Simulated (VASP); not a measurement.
These are r2SCAN meta-GGA, VASP's PBE PAW potentials (set 64) (plane waves; VASP) values and carry that method's errors.

A VASP calculation is set up with these files.

### POSCAR
```
Si(111) slab
1.0
  3.8465067342   0.0000000000   0.0000000000
 -1.9232528663   3.3311727880   0.0000000000
  0.0000000000   0.0000000000  24.4462335784
Si
6
Cartesian
  1.9232554573   1.1103898189   9.4750423340
  0.0000000000   0.0000000000   8.6898782039
 -0.0000015894   2.2207829691  12.6156988542
  1.9232554573   1.1103898189  11.8305347242
  0.0000000000   0.0000000000  15.7563553745
 -0.0000015894   2.2207829691  14.9711912444
```

### KPOINTS
```
Automatic mesh
0
Gamma
8 8 1
0 0 0
```

### INCAR
```
SYSTEM = Si(111) slab
PREC = Normal
ENCUT = 400
EDIFF = 1E-5
NELM = 100
ALGO = Normal
LREAL = .FALSE.
LASPH = .TRUE.
ISMEAR = 1
SIGMA = 0.1
METAGGA = R2SCAN
LMIXTAU = .TRUE.
LWAVE = .TRUE.
LCHARG = .FALSE.
NELMIN = 4
LDIPOL = .TRUE.
IDIPOL = 3
DIPOL = 0.5 0.5 0.5
IBRION = 2
ISIF = 2
NSW = 50
EDIFFG = -0.03
```

POTCAR, in this order: Si (PBE.64 set). Program: vasp_std.

**Question.** What does the run give for the energy per atom (σ→0)?

**Answer.** 
```json
{
 "energy per atom (σ→0)": "-803.4 kJ/mol of atoms"
}
```

**OSZICAR**
```
...
DAV:   2    -0.499585879228E+02   -0.22980E-04   -0.14154E-03   520   0.245E-01    0.337E-02
DAV:   3    -0.499586577573E+02   -0.69835E-04   -0.23544E-04   416   0.113E-01    0.167E-02
DAV:   4    -0.499584999631E+02    0.15779E-03   -0.16022E-04   336   0.116E-01    0.709E-03
DAV:   5    -0.499585805763E+02   -0.80613E-04   -0.48185E-05   328   0.752E-02    0.188E-03
DAV:   6    -0.499586491384E+02   -0.68562E-04   -0.50127E-05   312   0.705E-02    0.985E-04
DAV:   7    -0.499586735339E+02   -0.24395E-04   -0.21274E-05   264   0.469E-02    0.600E-04
DAV:   8    -0.499586801333E+02   -0.65995E-05   -0.66562E-06   256   0.256E-02
   6 F= -.49958680E+02 E0= -.49959775E+02  d E =-.563211E-02
```

The cell is a thin slab with vacuum, built from Si (diamond): (111) face. It is the unreconstructed 1×1 surface with bare dangling bonds, relaxed without spin polarisation; the real surface reconstructs to a lower energy.
